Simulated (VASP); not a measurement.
Given:

```yaml
crystal:
  lattice:
    - [3.59325, 0.00000, 0.00000]
    - [-1.79662, 3.11185, 0.00000]
    - [0.00000, 0.00000, 16.01466]
  atoms:
    - { symbol: Ga, position: [0.33869, 0.66837, 0.32669] }
    - { symbol: Ga, position: [0.64375, 0.33476, 0.67372] }
    - { symbol: Ga, position: [0.67900, 0.34292, 0.82624] }
    - { symbol: Ga, position: [0.34811, 0.66402, 0.17158] }
    - { symbol: S, position: [0.34825, 0.66886, 0.89277] }
    - { symbol: S, position: [0.65044, 0.31746, 0.10791] }
    - { symbol: S, position: [0.65592, 0.33688, 0.39351] }
    - { symbol: S, position: [0.33586, 0.66674, 0.60759] }
```

Level of theory: PBE GGA, VASP's PBE PAW potentials (set 64) (plane waves; VASP). Numerical set-up: 300 eV cut-off, 7×7×2 Γ-centred mesh shifted by (0.5, 0.5, 0.5), Fermi-Dirac smearing of 0.010 eV, potentials Ga_d S.

At this cut-off the stress carries a Pulay error, which pulls relaxed volumes low.

Problem. Give the stress tensor in GPa (positive for a compressed cell).

Solution. 
```
 2.71  -1.13   0.20
-1.13   2.71  -0.40
 0.20  -0.40   2.23
```
The pressure is its mean diagonal, 2.55 GPa.

The structure comes from a computed database's GaS entry; how it stands against other phases isn't given here. The cell was not relaxed at this level, atoms are displaced from their ideal sites.
